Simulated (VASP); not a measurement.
An input for the unnamed code (written as the equivalent of a VASP run, and not itself run):

Unnamed-code input:
```yaml
crystal:
  lattice:
    - [0.0000000, 3.3072879, 3.3072879]
    - [3.3072879, 0.0000000, 3.3072879]
    - [3.3072879, 3.3072879, 0.0000000]
  atoms:
    - { symbol: Sr, position: [0.0000000, 0.0000000, 0.0000000] }
    - { symbol: Te, position: [0.4924409, 0.5075591, 0.5075591] }
kpoints:
  mp_grid: { grid: [6, 6, 6] }
hamiltonian:
  xc: pbesol
  pseudopotentials: { kind: paw }
scf:
  occupations: { method: gaussian, width: 0.05 }
  max_iter: 100
output: { forces: true, stress: true, eigenvalues: true }
```

Q: Translate this input to VASP (INCAR, KPOINTS, POSCAR, choice of POTCAR).

A: One answer among several that fit: 
INCAR:
```
SYSTEM = SrTe
PREC = Accurate
ENCUT = 480
EDIFF = 1E-7
NELM = 100
ALGO = Normal
LREAL = .FALSE.
LASPH = .TRUE.
ISMEAR = 0
SIGMA = 0.05
GGA = PS
LMAXMIX = 4
LWAVE = .FALSE.
LCHARG = .FALSE.
ISIF = 2
```

KPOINTS:
```
Automatic mesh
0
Gamma
6 6 6
0 0 0
```

**POSCAR**
```
SrTe
1
    0.0000000000     3.3072879434     3.3072879434
    3.3072879434     0.0000000000     3.3072879434
    3.3072879434     3.3072879434     0.0000000000
Sr Te
1 1
Direct
  0.0000000000   0.0000000000   0.0000000000
  0.4924409364   0.5075590636   0.5075590636
```

POTCAR, in this order: Sr_sv Te (PBE.64 set). Program: vasp_std.

What does not carry over: each code has its own PAW files, so the cut-off isn't converted (ENCUT is set for VASP's; basis.ecutwfc is left out, and the unnamed code then takes the one that its files recommend); the unnamed code stops its SCF on the density residual and VASP on the energy change (EDIFF).

The compound is SrTe in the rock salt structure. This cell was strained or had an atom moved on purpose.
